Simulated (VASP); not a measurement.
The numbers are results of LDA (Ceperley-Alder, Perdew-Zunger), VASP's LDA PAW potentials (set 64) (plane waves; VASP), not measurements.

VASP ran on this input.

KPOINTS:
```
Automatic
0
Gamma
 6 6 6
0 0 0
```

**INCAR**
```
ALGO  =  Normal
EDIFF  =  1E-6
EDIFFG  =  -0.01
ENCUT  =  400
IBRION  =  2
ISIF  =  3
ISMEAR  =  0
LASPH  =  .TRUE.
LCHARG  =  .FALSE.
LMAXMIX  =  4
LREAL  =  .FALSE.
LWAVE  =  .FALSE.
NELM  =  100
NSW  =  60
PREC  =  Accurate
SIGMA  =  0.05
SYSTEM  =  TlBr
```

**POSCAR**
```
TlBr
1
    3.9999100000     0.0000000000     0.0000000000
    0.0000000000     3.9999100000     0.0000000000
    0.0000000000     0.0000000000     3.9999100000
Tl Br
1 1
Direct
  0.0000000000   0.0000000000   0.0000000000
  0.5000000000   0.5000000000   0.5000000000
```

POTCAR, in this order: Tl_d Br (LDA.64 set). Program: vasp_std.

Energy and stress use the plane-wave basis of the starting cell. Unless said otherwise, spin-orbit coupling is left out, though it shifts the bands of the heavy elements here.

Question: Estimate the energy per atom (σ→0), volume per atom, band gap (on the k-mesh).

Answer: 
* **energy per atom (σ→0)**: -3.279 eV/atom
* **band gap (on the k-mesh)**: 1.35 eV
* **volume per atom**: 28.37 Å³/atom

OSZICAR:
```
...
   3 F= -.65575814E+01 E0= -.65575814E+01  d E =-.768560E-01
       N       E                     dE             d eps       ncg     rms          rms(c)
DAV:   1    -0.655869466802E+01   -0.11130E-02   -0.20751E-02   560   0.123E+00    0.187E-01
DAV:   2    -0.655774696065E+01    0.94771E-03   -0.19281E-03   560   0.358E-01    0.608E-02
DAV:   3    -0.655761174762E+01    0.13521E-03   -0.50684E-04   560   0.186E-01    0.456E-02
DAV:   4    -0.655760831908E+01    0.34285E-05   -0.11223E-05   560   0.262E-02    0.537E-03
DAV:   5    -0.655760794492E+01    0.37415E-06   -0.23563E-06   294   0.127E-02
   4 F= -.65576079E+01 E0= -.65576079E+01  d E =-.768825E-01
```

The structure comes from a computed database's TlBr entry (Pm-3m); how it stands against other phases isn't given here. This run relaxes it. Symmetry was kept, so distortions that lower it aren't found.
